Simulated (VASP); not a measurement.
# Which magnetic order does LaCrGe3 take?

Wanted: the lowest of several collinear orders of LaCrGe3. The start is a cell from a database of measured crystal structures.

Method: PBEsol, DFT+U (Cr d 5 eV), spin-polarised, from parallel moments; plane waves and PAW (La, Ge_d, Cr_pv), in the first sound run; inputs show where later runs differ, in VASP 6.6.1.

### Step 1. The starting structure

The structure is hexagonal, space group P6_3/mmc (No. 194). Conventional cell: a = 6.200 Å, b = 6.200 Å, c = 5.766 Å, α = 90.00°, β = 90.00°, γ = 120.00°. La has 12 Ge at 3.11 to 3.25 Å nearest. Ge has 2 Cr at 2.53 Å and 2 Ge at 2.60 Å and 4 La at 3.11 to 3.25 Å nearest. Nearest to Cr lie 6 Ge at 2.53 Å. Farther neighbours are not listed.

Structure file:

```
La Ge Cr
1.0
     6.20040    0.00000    0.00000
    -3.10020    5.36970    0.00000
     0.00000    0.00000    5.76600
La Ge Cr
2 6 2
Direct
  0.66667 0.33333 0.25000
  0.33333 0.66667 0.75000
  0.38670 0.19335 0.75000
  0.19335 0.80665 0.25000
  0.80665 0.61330 0.75000
  0.61330 0.80665 0.25000
  0.80665 0.19335 0.75000
  0.19335 0.38670 0.25000
  0.00000 0.00000 0.50000
  0.00000 0.00000 0.00000
```

### Step 2. Magnetic order, start order fm, signs ++

Each run starts from other signs of the moments at the same geometry and cutoff; gentle mixing helps it keep them. Any wave vector in a name is a fraction of the reciprocal vectors of the first cell as typed.

The input, INCAR:

```
SYSTEM = LaCrGe3
PREC = Normal
ENCUT = 380
EDIFF = 1E-06
NELM = 150
ISMEAR = 0
SIGMA = 0.05
LREAL = .FALSE.
ALGO = Normal
GGA = PS
NBANDS = 75
ISPIN = 2
MAGMOM = 0 0 0 0 0 0 0 0 3 3
LDAU = .TRUE.
LDAUTYPE = 2
LDAUL = -1 -1 2
LDAUU = 0 0 5
LDAUJ = 0 0 0
LDAUPRINT = 1
LASPH = .TRUE.
LMAXMIX = 6
AMIX = 0.2
BMIX = 1E-04
AMIX_MAG = 0.8
BMIX_MAG = 1E-04
LORBIT = 11
LWAVE = .FALSE.
LCHARG = .TRUE.
KPAR = 2
```

The input, POSCAR:

```
LaCrGe3
1.0
    6.2004000000      0.0000000000      0.0000000000
   -3.1002000000      5.3697039136      0.0000000000
    0.0000000000      0.0000000000      5.7660000000
La Ge Cr
2 6 2
Direct
    0.6666666667      0.3333333333      0.2500000000
    0.3333333333      0.6666666667      0.7500000000
    0.3866999999      0.1933499999      0.7500000000
    0.1933499999      0.8066500001      0.2500000000
    0.8066500001      0.6133000001      0.7500000000
    0.6133000001      0.8066500001      0.2500000000
    0.8066500001      0.1933499999      0.7500000000
    0.1933499999      0.3866999999      0.2500000000
    0.0000000000      0.0000000000      0.5000000000
    0.0000000000      0.0000000000      0.0000000000
```

The input, KPOINTS:

```
Automatic mesh
0
Gamma
3 3 3
0 0 0
```

Potentials, in the order of the species: La, Ge_d and Cr_pv (PBE family, release 64).

On the command line:

```console
$ mpirun -np 2 vasp_std
```

Log:

```text
[banner, memory and clock lines left out]
running    2 mpi-ranks, on    1 nodes
 distrk:  each k-point on    1 cores,    2 groups
 distr:  one band on    1 cores,    1 groups

 POSCAR found type information on POSCAR LaGeCr
 POSCAR found :  3 types and      10 ions
|                                                                             |
|               ----> ADVICE to this user running VASP <----                  |
|                                                                             |
|     You enforced a specific xc type in the INCAR file but a different       |
|     [... a line on the potential file left out ...]
|     I HOPE YOU KNOW WHAT YOU ARE DOING!                                     |
|                                                                             |

 LDA part: xc-table for (Slater+PW92), standard interpolation
 POSCAR, INCAR and KPOINTS ok, starting setup
 FFT: planning ... GRIDC
 FFT: planning ... GRID_SOFT
 FFT: planning ... GRID
 WAVECAR not read
 entering main loop
       N       E                     dE             d eps       ncg     rms          rms(c)
DAV:   1     0.167139541610E+04    0.16714E+04   -0.45357E+04  2027   0.351E+03
DAV:   2     0.425531312941E+03   -0.12459E+04   -0.11963E+04  1824   0.981E+02
DAV:   3     0.224853825188E+02   -0.40305E+03   -0.38919E+03  1952   0.311E+02
DAV:   4    -0.532324452229E+02   -0.75718E+02   -0.72027E+02  2560   0.121E+02
DAV:   5    -0.603562696008E+02   -0.71238E+01   -0.69400E+01  3133   0.409E+01    0.301E+01
DAV:   6    -0.676471766054E+02   -0.72909E+01   -0.27382E+02  2712   0.424E+01    0.364E+01
DAV:   7    -0.546740660087E+02    0.12973E+02   -0.86456E+01  3032   0.404E+01    0.942E+00
DAV:   8    -0.561715372252E+02   -0.14975E+01   -0.11292E+01  3224   0.117E+01    0.796E+00
DAV:   9    -0.569219751030E+02   -0.75044E+00   -0.30661E+00  3040   0.613E+00    0.751E+00
DAV:  10    -0.574437688369E+02   -0.52179E+00   -0.14134E+00  2984   0.362E+00    0.653E+00
DAV:  11    -0.578089348767E+02   -0.36517E+00   -0.22803E+00  2368   0.339E+00    0.345E+00
DAV:  12    -0.577839570995E+02    0.24978E-01   -0.54749E-01  2456   0.245E+00    0.216E+00
DAV:  13    -0.577913444212E+02   -0.73873E-02   -0.10053E-01  2816   0.144E+00    0.905E-01
DAV:  14    -0.578040024099E+02   -0.12658E-01   -0.45187E-02  2509   0.845E-01    0.503E-01
DAV:  15    -0.578083925037E+02   -0.43901E-02   -0.16051E-02  2816   0.544E-01    0.361E-01
DAV:  16    -0.578087697059E+02   -0.37720E-03   -0.56586E-03  2456   0.353E-01    0.193E-01
DAV:  17    -0.578086431919E+02    0.12651E-03   -0.21129E-03  2568   0.200E-01    0.139E-01
DAV:  18    -0.578089067978E+02   -0.26361E-03   -0.53043E-04  2904   0.118E-01    0.547E-02
DAV:  19    -0.578089573121E+02   -0.50514E-04   -0.29593E-04  3040   0.656E-02    0.236E-02
DAV:  20    -0.578089661461E+02   -0.88340E-05   -0.56208E-05  2696   0.357E-02    0.157E-02
DAV:  21    -0.578089710466E+02   -0.49005E-05   -0.13885E-05  2328   0.174E-02    0.907E-03
DAV:  22    -0.578089724206E+02   -0.13740E-05   -0.14857E-05  2224   0.184E-02    0.654E-03
DAV:  23    -0.578089738958E+02   -0.14752E-05   -0.45249E-06  1840   0.145E-02    0.313E-03
DAV:  24    -0.578089740129E+02   -0.11704E-06   -0.70153E-07  1208   0.691E-03
   1 F= -.57808974E+02 E0= -.57806992E+02  d E =-.396422E-02  mag=     6.1119
```

Elapsed: 1.7 min, on 2 MPI ranks of Intel Xeon Platinum 8259CL at 2.50GHz (Skylake/Cascade Lake), shared host; peak memory 0.48 GiB.

The logs omit lines about the potential files and the build; timing stands in the text.

From OUTCAR (step 2):

```text
ion  position               nearest neighbor table
   1  0.667  0.333  0.250-   6 3.11   8 3.11   4 3.11   4 3.11   6 3.11   8 3.11   5 3.25   5 3.25
                             7 3.25   7 3.25   3 3.25   3 3.25
   2  0.333  0.667  0.750-   3 3.11   5 3.11   7 3.11   7 3.11   3 3.11   5 3.11   8 3.25   8 3.25
                             4 3.25   4 3.25   6 3.25   6 3.25
   3  0.387  0.193  0.750-   9 2.53  10 2.53   5 2.60   7 2.60   2 3.11   2 3.11   1 3.25   1 3.25

  LATTYP: Found a hexagonal cell.
 ALAT       =     6.2004000000
 C/A-ratio  =     0.9299400039

 Subroutine GETGRP returns: Found 24 space group operations
 (whereof 12 operations were pure point group operations)

The static configuration has the point symmetry D_3d.
 The point group associated with its full space group is D_6h.

 Found      6 irreducible k-points:

   k-points           NKPTS =      6   k-points in BZ     NKDIM =      6   number of bands    NBANDS=     75

   dimension x,y,z NGX =    30 NGY =   30 NGZ =   28
   dimension x,y,z NGXF=    60 NGYF=   60 NGZF=   56

   ENCUT  =  380.0 eV  27.93 Ry    5.28 a.u.   9.86  9.86  9.16*2*pi/ulx,y,z

   NELECT =     130.0000    total number of electrons

 k-points in reciprocal lattice and weights: Automatic mesh
   0.00000000  0.00000000  0.00000000       0.037
   0.33333333  0.00000000  0.00000000       0.222
   0.33333333  0.33333333  0.00000000       0.074
   0.00000000  0.00000000  0.33333333       0.074
   0.33333333  0.00000000  0.33333333       0.444
   0.33333333  0.33333333  0.33333333       0.148

atom =   9  type =  3  l = 2

 onsite density matrix

spin component  1

  0.7847  0.0000 -0.0000 -0.0672  0.0000
  0.0000  0.7676  0.0000  0.0000 -0.0672
 -0.0000  0.0000  0.8742  0.0000 -0.0000
 -0.0672  0.0000  0.0000  0.7676  0.0000
  0.0000 -0.0672 -0.0000  0.0000  0.7847

spin component  2

  0.0787 -0.0000 -0.0000  0.0305 -0.0000
 -0.0000  0.0812 -0.0000 -0.0000  0.0305
 -0.0000 -0.0000  0.0316 -0.0000 -0.0000
  0.0305 -0.0000 -0.0000  0.0812 -0.0000
 -0.0000  0.0305 -0.0000 -0.0000  0.0787

 occupancies and eigenvectors

  o =  0.0316  v =  0.0000  0.0000  0.0000  0.0000  0.0000  0.0000  0.0000 -1.0000  0.0000 -0.0000      0.0000  0.0000  0.0000  0.0000  0.0000  0.0000  0.0000  0.0000  0.0000  0.0000
  o =  0.0494  v =  0.0000  0.0000  0.0000  0.0000  0.0000  0.0000  0.6925  0.0000  0.0000 -0.7214      0.0000  0.0000  0.0000  0.0000  0.0000  0.0000  0.0000  0.0000  0.0000  0.0000
  o =  0.0494  v =  0.0000  0.0000  0.0000  0.0000  0.0000 -0.7214  0.0000 -0.0000  0.6925 -0.0000      0.0000  0.0000  0.0000  0.0000  0.0000  0.0000  0.0000  0.0000  0.0000  0.0000
  o =  0.1105  v =  0.0000  0.0000  0.0000  0.0000  0.0000  0.0000  0.7214 -0.0000  0.0000  0.6925      0.0000  0.0000  0.0000  0.0000  0.0000  0.0000  0.0000  0.0000  0.0000  0.0000
  o =  0.1105  v =  0.0000  0.0000  0.0000  0.0000  0.0000  0.6925  0.0000 -0.0000  0.7214 -0.0000      0.0000  0.0000  0.0000  0.0000  0.0000  0.0000  0.0000  0.0000  0.0000  0.0000
  o =  0.7084  v =  0.0000  0.7503  0.0000  0.0000  0.6611  0.0000  0.0000  0.0000  0.0000  0.0000      0.0000  0.0000  0.0000  0.0000  0.0000  0.0000  0.0000  0.0000  0.0000  0.0000
  o =  0.7084  v = -0.6611  0.0000 -0.0000 -0.7503  0.0000  0.0000  0.0000  0.0000  0.0000  0.0000      0.0000  0.0000  0.0000  0.0000  0.0000  0.0000  0.0000  0.0000  0.0000  0.0000
  o =  0.8439  v =  0.0000 -0.6611  0.0000  0.0000  0.7503  0.0000  0.0000  0.0000  0.0000  0.0000      0.0000  0.0000  0.0000  0.0000  0.0000  0.0000  0.0000  0.0000  0.0000  0.0000
  o =  0.8439  v = -0.7503  0.0000  0.0000  0.6611 -0.0000  0.0000  0.0000  0.0000  0.0000  0.0000      0.0000  0.0000  0.0000  0.0000  0.0000  0.0000  0.0000  0.0000  0.0000  0.0000
  o =  0.8742  v =  0.0000  0.0000  1.0000  0.0000 -0.0000  0.0000  0.0000  0.0000  0.0000  0.0000      0.0000  0.0000  0.0000  0.0000  0.0000  0.0000  0.0000  0.0000  0.0000  0.0000

atom =  10  type =  3  l = 2

 onsite density matrix

spin component  1

  0.7847  0.0000 -0.0000  0.0672 -0.0000
  0.0000  0.7676 -0.0000  0.0000  0.0672
 -0.0000 -0.0000  0.8742 -0.0000 -0.0000
  0.0672  0.0000 -0.0000  0.7676  0.0000
 -0.0000  0.0672 -0.0000  0.0000  0.7847

spin component  2

  0.0787 -0.0000 -0.0000 -0.0305  0.0000
 -0.0000  0.0812  0.0000 -0.0000 -0.0305
 -0.0000  0.0000  0.0316  0.0000 -0.0000
 -0.0305 -0.0000  0.0000  0.0812 -0.0000
  0.0000 -0.0305 -0.0000 -0.0000  0.0787

 occupancies and eigenvectors

  o =  0.0316  v =  0.0000  0.0000  0.0000  0.0000  0.0000 -0.0000 -0.0000 -1.0000 -0.0000 -0.0000      0.0000  0.0000  0.0000  0.0000  0.0000  0.0000  0.0000  0.0000  0.0000  0.0000
  o =  0.0494  v =  0.0000  0.0000  0.0000  0.0000  0.0000 -0.0000 -0.6925  0.0000 -0.0000 -0.7214      0.0000  0.0000  0.0000  0.0000  0.0000  0.0000  0.0000  0.0000  0.0000  0.0000
  o =  0.0494  v =  0.0000  0.0000  0.0000  0.0000  0.0000  0.7214 -0.0000  0.0000  0.6925 -0.0000      0.0000  0.0000  0.0000  0.0000  0.0000  0.0000  0.0000  0.0000  0.0000  0.0000
  o =  0.1105  v =  0.0000  0.0000  0.0000  0.0000  0.0000  0.0000 -0.7214 -0.0000 -0.0000  0.6925      0.0000  0.0000  0.0000  0.0000  0.0000  0.0000  0.0000  0.0000  0.0000  0.0000
  o =  0.1105  v =  0.0000  0.0000  0.0000  0.0000  0.0000 -0.6925 -0.0000 -0.0000  0.7214  0.0000      0.0000  0.0000  0.0000  0.0000  0.0000  0.0000  0.0000  0.0000  0.0000  0.0000
  o =  0.7084  v =  0.0000 -0.7503  0.0000  0.0000  0.6611  0.0000  0.0000  0.0000  0.0000  0.0000      0.0000  0.0000  0.0000  0.0000  0.0000  0.0000  0.0000  0.0000  0.0000  0.0000
  o =  0.7084  v = -0.6611  0.0000 -0.0000  0.7503 -0.0000  0.0000  0.0000  0.0000  0.0000  0.0000      0.0000  0.0000  0.0000  0.0000  0.0000  0.0000  0.0000  0.0000  0.0000  0.0000
  o =  0.8439  v =  0.0000  0.6611  0.0000  0.0000  0.7503  0.0000  0.0000  0.0000  0.0000  0.0000      0.0000  0.0000  0.0000  0.0000  0.0000  0.0000  0.0000  0.0000  0.0000  0.0000
  o =  0.8439  v = -0.7503  0.0000  0.0000 -0.6611  0.0000  0.0000  0.0000  0.0000  0.0000  0.0000      0.0000  0.0000  0.0000  0.0000  0.0000  0.0000  0.0000  0.0000  0.0000  0.0000
  o =  0.8742  v =  0.0000 -0.0000  1.0000  0.0000 -0.0000  0.0000  0.0000  0.0000  0.0000  0.0000      0.0000  0.0000  0.0000  0.0000  0.0000  0.0000  0.0000  0.0000  0.0000  0.0000

 average (electrostatic) potential at core
       1 -95.1998       2 -95.1998       3 -70.3868       4 -70.3868       5 -70.3868
       6 -70.3868       7 -70.3868       8 -70.3868       9 -66.8992      10 -66.8992

 E-fermi :   8.5990

 spin component 1
 k-point     1 :       0.0000    0.0000    0.0000
  band No.  band energies     occupation
    ...
     65       6.7255      1.00000
     66       6.7255      1.00000
     67       7.2872      1.00000
     68       8.1605      1.00000
     69       8.1605      1.00000
     70       8.8611      0.00000
     71       9.0888      0.00000
     72       9.0889      0.00000
     73       9.7804      0.00000
     74      10.5675      0.00000
    ...

 k-point     2 :       0.3333    0.0000    0.0000
  band No.  band energies     occupation
    ...
     63       6.3041      1.00000
     64       6.3122      1.00000
     65       6.3660      1.00000
     66       6.7917      1.00000
     67       7.3073      1.00000
     68       8.8326      0.00000
     69       8.9049      0.00000
     70       9.0003      0.00000
     71       9.4344      0.00000
     72       9.5054      0.00000
    ...

 k-point     3 :       0.3333    0.3333    0.0000
  band No.  band energies     occupation
    ...
     65       7.1308      1.00000
     66       7.1308      1.00000
     67       7.2712      1.00000
     68       8.5179      0.98908
     69       8.5179      0.98907
     70       9.1405      0.00000
     71       9.1405      0.00000
     72       9.6139      0.00000
     73       9.7375      0.00000
     74       9.7375      0.00000
    ...

 k-point     4 :       0.0000    0.0000    0.3333
  band No.  band energies     occupation
    ...
     64       6.9154      1.00000
     65       6.9874      1.00000
     66       7.0369      1.00000
     67       7.0369      1.00000
     68       7.0789      1.00000
     69       9.3326      0.00000
     70       9.3326      0.00000
     71       9.8673      0.00000
     72       9.8674      0.00000
     73       9.9935      0.00000
    ...

 k-point     5 :       0.3333    0.0000    0.3333
  band No.  band energies     occupation
    ...
     64       6.5946      1.00000
     65       6.6297      1.00000
     66       7.0906      1.00000
     67       7.5419      1.00000
     68       8.1195      1.00000
     69       8.6586      0.04593
     70       8.8087      0.00000
     71       9.5512      0.00000
     72       9.6578      0.00000
     73       9.7237      0.00000
    ...

 k-point     6 :       0.3333    0.3333    0.3333
  band No.  band energies     occupation
    ...
     66       7.2840      1.00000
     67       7.5994      1.00000
     68       8.1439      1.00000
     69       8.1439      1.00000
     70       9.1442      0.00000
     71       9.1442      0.00000
     72       9.4241      0.00000
     73       9.8198      0.00000
     74       9.8199      0.00000
     75      10.1392      0.00000
    ...

  Total        3.7333855      3.7333855      7.9713206      0.0000000      0.0000000      0.0000000
  in kB       31.1579398     31.1579398     66.5267296      0.0000000      0.0000000      0.0000000
  external PRESSURE =      42.9475364 kB  Pullay stress =       0.0000000 kB

  energy-cutoff  :      380.00
  volume of cell :      191.98
      direct lattice vectors                 reciprocal lattice vectors
     6.200400000  0.000000000  0.000000000     0.161279917  0.093115004  0.000000000
    -3.100200000  5.369703914  0.000000000     0.000000000  0.186230007  0.000000000
     0.000000000  0.000000000  5.766000000     0.000000000  0.000000000  0.173430454

 POSITION                                       TOTAL-FORCE (eV/Angst)
 -----------------------------------------------------------------------------------
      3.10020      1.78990      1.44150         0.000000     -0.000000      0.000000
     -0.00000      3.57980      4.32450         0.000000      0.000000      0.000000
      1.79827      1.03823      4.32450         0.773143      0.446374      0.000000
     -1.30193      4.33147      1.44150         0.773143     -0.446374     -0.000000
      3.10020      3.29324      4.32450         0.000000     -0.892748      0.000000
      1.30193      4.33147      1.44150        -0.773143     -0.446374     -0.000000
      4.40213      1.03823      4.32450        -0.773143      0.446374      0.000000
     -0.00000      2.07646      1.44150        -0.000000      0.892748     -0.000000
      0.00000      0.00000      2.88300         0.000000      0.000000      0.000000
      0.00000      0.00000      0.00000         0.000000      0.000000      0.000000
 -----------------------------------------------------------------------------------
    total drift:                               -0.000000      0.000000      0.000000

  FREE ENERGIE OF THE ION-ELECTRON SYSTEM (eV)
  ---------------------------------------------------
  free  energy   TOTEN  =       -57.8089740129 eV

  energy  without entropy=      -57.8050097970  energy(sigma->0) =      -57.80699190

 total charge
# of ion       s       p       d       f       tot
--------------------------------------------------
    1        2.028   5.613   0.789   0.192   8.623
    2        2.028   5.613   0.789   0.192   8.623
    3        1.162   1.229  10.021   0.000  12.412
    4        1.162   1.229  10.021   0.000  12.412
    5        1.162   1.229  10.021   0.000  12.412
    6        1.162   1.229  10.021   0.000  12.412
    7        1.162   1.229  10.021   0.000  12.412
    8        1.162   1.229  10.021   0.000  12.412
    9        0.266   6.263   4.301   0.000  10.831
   10        0.266   6.263   4.301   0.000  10.831
--------------------------------------------------
tot         11.561  31.126  70.305   0.384 113.376

 magnetization (x)
# of ion       s       p       d       f       tot
--------------------------------------------------
    1       -0.004  -0.013  -0.089  -0.048  -0.154
    2       -0.004  -0.013  -0.089  -0.048  -0.154
    3       -0.021  -0.099   0.010   0.000  -0.109
    4       -0.021  -0.099   0.010   0.000  -0.109
    5       -0.021  -0.099   0.010   0.000  -0.109
    6       -0.021  -0.099   0.010   0.000  -0.109
    7       -0.021  -0.099   0.010   0.000  -0.109
    8       -0.021  -0.099   0.010   0.000  -0.109
    9        0.024   0.048   3.613   0.000   3.685
   10        0.024   0.048   3.613   0.000   3.685
--------------------------------------------------
tot         -0.082  -0.523   7.108  -0.095   6.407

[... 6 further parts left out ...]
```

The magnetic state follows from one typed start and may not be the lowest. The k-mesh is coarse for a metal. A U on the itinerant d states of such a compound is hard to justify; it moves the bands at the Fermi level and favours large moments. The PAW data sets were made with PBE, which is usual practice but a small mismatch for other functionals.

This step gave:

| Property | Result |
| --- | --- |
| electronic cycles | 24 |
| electrons | 130 |
| free energy (TOTEN) | -57.8090 eV |
| energy at zero smearing | -57.8070 eV |
| Fermi energy | 8.599 eV |
| moment of the cell, from the last line of the log | 6.112 μB |
| labelled metallic, from the levels on this mesh | yes |

Spin moment in the PAW sphere by atom:

```csv
atom,spin moment in the PAW sphere (μB)
La1,-0.15
La2,-0.15
Ge3,-0.11
Ge4,-0.11
Ge5,-0.11
Ge6,-0.11
Ge7,-0.11
Ge8,-0.11
Cr9,3.69
Cr10,3.69
```

Force by atom:

```csv
atom,x (eV/Å),y (eV/Å),z (eV/Å),size
La1,0.000,0.000,0.000,0.000
La2,0.000,0.000,0.000,0.000
Ge3,0.773,0.446,0.000,0.893
Ge4,0.773,-0.446,0.000,0.893
Ge5,0.000,-0.893,0.000,0.893
Ge6,-0.773,-0.446,0.000,0.893
Ge7,-0.773,0.446,0.000,0.893
Ge8,0.000,0.893,0.000,0.893
Cr9,0.000,0.000,0.000,0.000
Cr10,0.000,0.000,0.000,0.000
```

Spin density in the ab plane at fractional z = 0.250, with atoms of La and Ge within 0.2 Å of it.

Ten even steps from '_' (-0.052 e/Å³) to '@' (0.072 e/Å³), each cell a mean:
```
%%**==..__..::--==--::____::==##@@
**==::::--::--====------::::==**##
--..--**++--======--**++::::==++==
....++++============++--..::------
__..--====----====--::....::--::::
..::--==------====--::..::::--::::
----==============----::------::::
==================----------------
------====------------::--::::----
::::==**++::::::----::....::::----
....====::..::::--::..__..::--::::
............::------....------::..
::----::::::------::::::------::::
++++++==----::------------------==
%%%%**==--::::::------::::::--==**
@@%%++--::..::------::....::==**%%
```
Columns run along a (6.2 Å), rows up along b (6.2 Å). Atoms in or near the plane, at fractional coordinates: La at (0.67, 0.33), Ge at (0.19, 0.81), Ge at (0.61, 0.81), Ge at (0.19, 0.39).

Valence density in the ab plane at fractional z = 0.250, with atoms of La and Ge within 0.2 Å of it. It is the smooth field of the valence electrons, not physical close to the nuclei.

Ten steps, logarithmic in the rise over the least value, from '0' (0 e/Å³) to '9' (16 e/Å³), each cell a mean:
```
01134321112442110
12578631247863100
14899622379973100
26997412589841000
25764112576410001
12321112232100000
11122221110011100
01245421101233210
12688621013454320
15899620134445410
26887310244144310
24652101354443101
12210001344431000
11100001233210000
00000000111000000
00011110001111100
```
Columns run along a (6.2 Å), rows up along b (6.2 Å). Atoms in or near the plane, at fractional coordinates: La at (0.67, 0.33), Ge at (0.19, 0.81), Ge at (0.61, 0.81), Ge at (0.19, 0.39).

The largest moment at the end is 3.69 μB, and the moments of the cell sum to 6.11 μB.

[end of part 1 of 3]

[Lines on the potential files, build, host, timing and source positions are cut from VASP's logs without a mark.]

[Logs are printed without paths, hosts, clocks, repeated set-up lines and the standing remarks that a program may print on its own settings, such as how far it seeks lower states.]

[Hosts, paths, dates, database ids (printed as entryN), source tags and the programs' standing remarks are cut or masked in the printed files.]

[In band tables of VASP the shares of atoms and orbitals are scaled to a sum of 1 inside the atoms' spheres.]

[Runs that stopped without an error message from VASP are left out.]
